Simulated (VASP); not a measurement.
# Re5Pd3 (I4/mmm) in VASP: single point with r2SCAN

Aim: the single point of Re5Pd3 with r2SCAN.

All numbers are computed with VASP 6.6.1; they aren't measurements. Logs are shortened: lines on timing, memory, paths and dates and some standing lists are left out, and cuts for length are marked.

### 1 The cell of the first run

Symmetry: I4/mmm, No. 139, tetragonal system. The conventional cell has a = 5.423 Å, b = 5.423 Å, c = 7.920 Å, α = 90.00°, β = 90.00°, γ = 90.00°. Pd (site symmetry mmm) has 2 Pd at 2.71 Å and 10 Re at 2.71 to 2.76 Å within 3.6 Å. Pd (site symmetry 4/mmm) has 4 Pd at 2.71 Å and 8 Re at 2.76 Å within 3.6 Å. Re (site symmetry 2/m) has 6 Re at 2.71 to 2.76 Å and 6 Pd at 2.76 Å within 3.6 Å. Re (site symmetry 4/mmm) has 4 Pd at 2.71 Å and 8 Re at 2.76 Å within 3.6 Å.

### 2 Single point, r2SCAN

Input file POSCAR:

```
Re5Pd3
1.0
    0.0000000000      3.8345800906      3.8345800906
    3.9597803498      0.0000000000      3.8345800906
    3.9597803498      3.8345800906      0.0000000000
Pd Re
3 5
Direct
    0.0000000000      0.0000000000      0.0000000000
    0.5000000000      0.0000000000      0.0000000000
    0.5000000000      0.5000000000      0.5000000000
    0.0000000000      0.0000000000      0.5000000000
    0.0000000000      0.5000000000      0.0000000000
    0.0000000000      0.5000000000      0.5000000000
    0.5000000000      0.0000000000      0.5000000000
    0.5000000000      0.5000000000      0.0000000000
```

Input file INCAR.step1:

```
ALGO = Normal
EDIFF = 1E-5
ENCUT = 660
GGA = PE
GGA_COMPAT = False
ISMEAR = 0
LASPH = True
LCHARG = False
LREAL = False
LWAVE = True
NBANDS = 42
NELM = 120
PREC = Accurate
SIGMA = 0.1
```

Input file INCAR.step2:

```
ALGO = Normal
EDIFF = 1E-6
ENCUT = 660
GGA_COMPAT = False
ISIF = 2
ISMEAR = 0
ISTART = 1
LASPH = True
LCHARG = True
LELF = True
LMIXTAU = True
LREAL = False
LVHAR = True
LWAVE = False
METAGGA = R2SCAN
NBANDS = 42
NELM = 120
PREC = Accurate
SIGMA = 0.1
```

Input file KPOINTS:

```
k-points
0
Gamma
  6 6 6
```

Potentials or basis: VASP PAW PBE potentials, release 64 (Pd, Re).

Command:

```
> cat potpaw_PBE.64/Pd/POTCAR potpaw_PBE.64/Re/POTCAR > POTCAR
> cp INCAR.step1 INCAR
> mpirun -np 1 vasp_std > vasp.out
> cp INCAR.step2 INCAR
> mpirun -np 1 vasp_std > vasp.out
```

OUTCAR:

```text
EDIFF = 1E-6
   ENCUT = 660
   ISIF = 2
   ISMEAR = 0
   ISTART = 1
   LASPH = True
   LREAL = False
   METAGGA = R2SCAN
   NELM = 120
   PREC = Accurate

 ion  position               nearest neighbor table
   1  0.000  0.000  0.000-   2 2.71   6 2.71   6 2.71   2 2.71   4 2.76   7 2.76   5 2.76   5 2.76
                             8 2.76   4 2.76   7 2.76   8 2.76
   2  0.500  0.000  0.000-   1 2.71   3 2.71   3 2.71   1 2.71   4 2.76   7 2.76   8 2.76   5 2.76
                             8 2.76   7 2.76   4 2.76   5 2.76
   3  0.500  0.500  0.500-   6 2.71   2 2.71   2 2.71   6 2.71   5 2.76   8 2.76   8 2.76   4 2.76
                             7 2.76   4 2.76   5 2.76   7 2.76
   4  0.000  0.000  0.500-   7 2.71   5 2.71   5 2.71   7 2.71   2 2.76   6 2.76   3 2.76   1 2.76
                             6 2.76   2 2.76   3 2.76   1 2.76
   5  0.000  0.500  0.000-   8 2.71   4 2.71   4 2.71   8 2.71   6 2.76   6 2.76   1 2.76   2 2.76
                             1 2.76   2 2.76   3 2.76   3 2.76
   6  0.000  0.500  0.500-   3 2.71   1 2.71   1 2.71   3 2.71   5 2.76   8 2.76   5 2.76   4 2.76
                             7 2.76   4 2.76   7 2.76   8 2.76
   7  0.500  0.000  0.500-   4 2.71   8 2.71   8 2.71   4 2.71   2 2.76   3 2.76   3 2.76   6 2.76
                             2 2.76   1 2.76   1 2.76   6 2.76
   8  0.500  0.500  0.000-   5 2.71   7 2.71   7 2.71   5 2.71   6 2.76   3 2.76   1 2.76   2 2.76
                             2 2.76   1 2.76   3 2.76   6 2.76

  LATTYP: Found a body centered tetragonal cell.
 ALAT       =     5.4229151701
 C/A-ratio  =     1.4603880848

  Lattice vectors:

 A1 = (   3.9597803498,   0.0000000000,   3.8345800906)
 A2 = (   3.9597803498,   0.0000000000,  -3.8345800906)
 A3 = (  -3.9597803498,   3.8345800906,   0.0000000000)

Analysis of symmetry for initial positions (statically):
=====================================================================
 Subroutine PRICEL returns:
 Original cell was already a primitive cell.

 Routine SETGRP: Setting up the symmetry group for a
 body centered tetragonal supercell.

 Subroutine GETGRP returns: Found 16 space group operations
 (whereof  8 operations were pure point group operations)
 out of a pool of 16 trial point group operations.

The static configuration has the point symmetry D_2h.
 The point group associated with its full space group is D_4h.

Analysis of symmetry for dynamics (positions and initial velocities):
=====================================================================
 Subroutine PRICEL returns:
 Original cell was already a primitive cell.
[... 129 lines left out ...]
   POTIM  = 0.5000    time-step for ionic-motion
   TEBEG  =    0.0;   TEEND  =   0.0 temperature during run
   PSTRESS=    0.0 pullay stress
   NELECT =      65.0000    total number of electrons
   NUPDOWN=      -1.0000    fix difference up-down
   EMIN   =  10.00;   EMAX   =-10.00  energy-range for DOS
   EFERMI =   0.00;   METHOD = LEGACY
   ISMEAR =     0;   SIGMA  =   0.10  broadening in eV -4-tet -1-fermi 0-gaus
   EFERMI_NEDOS =   21; number of points for ismear=-14 and -15
   IALGO  =     38    algorithm
   IMIX   =      4    mixing-type and parameters
     AMIX     =   0.40;   BMIX     =  1.00
     AMIX_MAG =   1.60;   BMIX_MAG =  1.00
  volume/ion in A,a.u.               =      14.56        98.23
  Fermi-wavevector in a.u.,A,eV,Ry     =   1.347929  2.547217 24.720600  1.816913
  Thomas-Fermi vector in A             =   2.475640
   LORBIT       =      0    0 simple, 1 ext, 2 COOP (PROOUT), +10 PAW based schemes
   METAGGA = R2SCAN    functional components
   LHFCALC =     F    Hartree Fock is set to
   AEXX    =    0.0000 exact exchange contribution
   IVDW    =     0    specifies the selected vdW correction
   LEPSILON=     F    determine dielectric tensor
   LRPA    =     F    only Hartree local field effects (RPA)
 non-spin polarized calculation
 Gauss-broadening in eV      SIGMA  =   0.10
  energy-cutoff  :      660.00
  volume of cell :      116.45
 maximum number of plane-waves:      4502
 NGX is ok and might be reduce to    48
   NGX = 23   NGY = 23   NGZ = 23

 number of electron      65.0000003 magnetization

 Free energy of the ion-electron system (eV)
  ---------------------------------------------------
  ext. energy  EPLUGINS =         0.00000000
  ---------------------------------------------------
  free energy    TOTEN  =      -329.67923776 eV

  energy without entropy =     -329.64133315  energy(sigma->0) =     -329.66028545

 E-fermi :   9.1679     XC(G=0): -14.8563

 val. band max:        9.1660542375   @ k =  -0.1667   0.1667   0.1667
 cond. band min:       9.1846755404   @ k =   0.0000   0.1667   0.1667
 fundamental gap:      0.0186213029
 Fermi energy:         9.1679424171

 k-point     1 :       0.0000    0.0000    0.0000
  band No.  band energies     occupation
      1      -0.8404      2.00000
      2       1.8848      2.00000
      3       1.8848      2.00000
      4       1.9165      2.00000
      5       2.1163      2.00000
      6       2.1317      2.00000
[... 1069 lines left out ...]
     41      10.8166      0.00000
     42      11.1888      0.00000

 [... further k-points ...]

------------------------ aborting loop because EDIFF is reached ----------------------------------------

  FORCE on cell =-STRESS in cart. coord.  units (eV):
  Direction    XX          YY          ZZ          XY          YZ          ZX
  --------------------------------------------------------------------------------------
  -------------------------------------------------------------------------------------
  Total        0.3237322      0.2304804      0.2304804      0.0000000      0.0000000      0.0000000
  in kB        4.4540984      3.1710843      3.1710843      0.0000000      0.0000000      0.0000000
  external PRESSURE =       3.5987557 kB  Pullay stress =       0.0000000 kB

 VOLUME and BASIS-vectors are now :
 -----------------------------------------------------------------------------
  energy-cutoff  :      660.00
  volume of cell :      116.45
      direct lattice vectors                 reciprocal lattice vectors
     0.000000000  3.834580091  3.834580091    -0.126269630  0.130392374  0.130392374
     3.959780350  0.000000000  3.834580091     0.126269630 -0.130392374  0.130392374
     3.959780350  3.834580091  0.000000000     0.126269630  0.130392374 -0.130392374

 POSITION                                       TOTAL-FORCE (eV/Angst)
 -----------------------------------------------------------------------------------
      0.00000      0.00000      0.00000        -0.000000      0.000000      0.000000
      0.00000      1.91729      1.91729        -0.000000      0.000000     -0.000000
      3.95978      3.83458      3.83458        -0.000000     -0.000000     -0.000000
      1.97989      1.91729      0.00000        -0.000000      0.000000     -0.000000
      1.97989      0.00000      1.91729         0.000000      0.000000     -0.000000
      3.95978      1.91729      1.91729        -0.000000      0.000000     -0.000000
      1.97989      3.83458      1.91729        -0.000000      0.000000      0.000000
      1.97989      1.91729      3.83458        -0.000000     -0.000000     -0.000000
 -----------------------------------------------------------------------------------
    total drift:                                0.000000      0.000000      0.000000

  FREE ENERGIE OF THE ION-ELECTRON SYSTEM (eV)
  ---------------------------------------------------
  free  energy   TOTEN  =      -329.6792377620 eV

  energy  without entropy=     -329.6413331477  energy(sigma->0) =     -329.66028545
```

OUTCAR.step1:

```text
EDIFF = 1E-5
   ENCUT = 660
   GGA = PE
   ISMEAR = 0
[... 1336 lines left out ...]
      1.97989      0.00000      1.91729         0.000000     -0.000000     -0.000000
      3.95978      1.91729      1.91729        -0.000000     -0.000000     -0.000000
      1.97989      3.83458      1.91729        -0.000000     -0.000000     -0.000000
      1.97989      1.91729      3.83458        -0.000000     -0.000000     -0.000000
 -----------------------------------------------------------------------------------
    total drift:                                0.000000      0.000000      0.000000

  FREE ENERGIE OF THE ION-ELECTRON SYSTEM (eV)
  ---------------------------------------------------
  free  energy   TOTEN  =       -76.4287596618 eV

  energy  without entropy=      -76.3878448926  energy(sigma->0) =      -76.40830228
```

OSZICAR.step1:

```text
N       E                     dE             d eps       ncg     rms          rms(c)
DAV:   1     0.115106526375E+04    0.11511E+04   -0.26075E+04  3904   0.213E+03
DAV:   2     0.809755673583E+02   -0.10701E+04   -0.10055E+04  4480   0.114E+03
DAV:   3    -0.582698214598E+02   -0.13925E+03   -0.12095E+03  4918   0.608E+02
DAV:   4    -0.783333783446E+02   -0.20064E+02   -0.17808E+02  4574   0.227E+02
DAV:   5    -0.810117315495E+02   -0.26784E+01   -0.23994E+01  4316   0.605E+01    0.630E+01
DAV:   6    -0.775384663385E+02    0.34733E+01   -0.10988E+01  4244   0.345E+01    0.272E+01
DAV:   7    -0.783559533192E+02   -0.81749E+00   -0.12327E+01  4812   0.668E+01    0.126E+01
DAV:   8    -0.764644551857E+02    0.18915E+01   -0.81785E+00  4798   0.437E+01    0.383E+00
DAV:   9    -0.764524013495E+02    0.12054E-01   -0.87808E-01  4630   0.111E+01    0.198E+00
DAV:  10    -0.764345205135E+02    0.17881E-01   -0.91876E-02  4488   0.549E+00    0.143E+00
DAV:  11    -0.764317454189E+02    0.27751E-02   -0.28447E-02  4688   0.210E+00    0.775E-01
DAV:  12    -0.764290271330E+02    0.27183E-02   -0.84157E-03  4616   0.113E+00    0.309E-01
DAV:  13    -0.764288038171E+02    0.22332E-03   -0.14241E-03  4720   0.522E-01    0.128E-01
DAV:  14    -0.764287730374E+02    0.30780E-04   -0.27810E-04  4176   0.215E-01    0.549E-02
DAV:  15    -0.764287606440E+02    0.12393E-04   -0.24788E-05  2432   0.103E-01    0.152E-02
DAV:  16    -0.764287596618E+02    0.98228E-06   -0.16598E-05  2248   0.795E-02
   1 F= -.76428760E+02 E0= -.76408302E+02  d E =-.409148E-01
```

Run time: 11 min. Hardware: 1 thread of Intel Xeon 6975P-C (Granite Rapids), shared host; peak memory 0.46 GiB.

What came out:

| Property | Result |
| --- | --- |
| Free energy | -329.6792 eV |
| Pressure | 0.4 GPa |
| Band gap on the k mesh | zero (an odd number of electrons rules out a gap without spin polarisation) |

Stress tensor (GPa, compression positive):
```
0.45 0.00 0.00
0.00 0.32 0.00
0.00 0.00 0.32
```

Caveat: the PAW data sets were made with another functional, which shifts forces and pressure a little; spin-orbit coupling is left out, which moves the levels of the heavy elements.
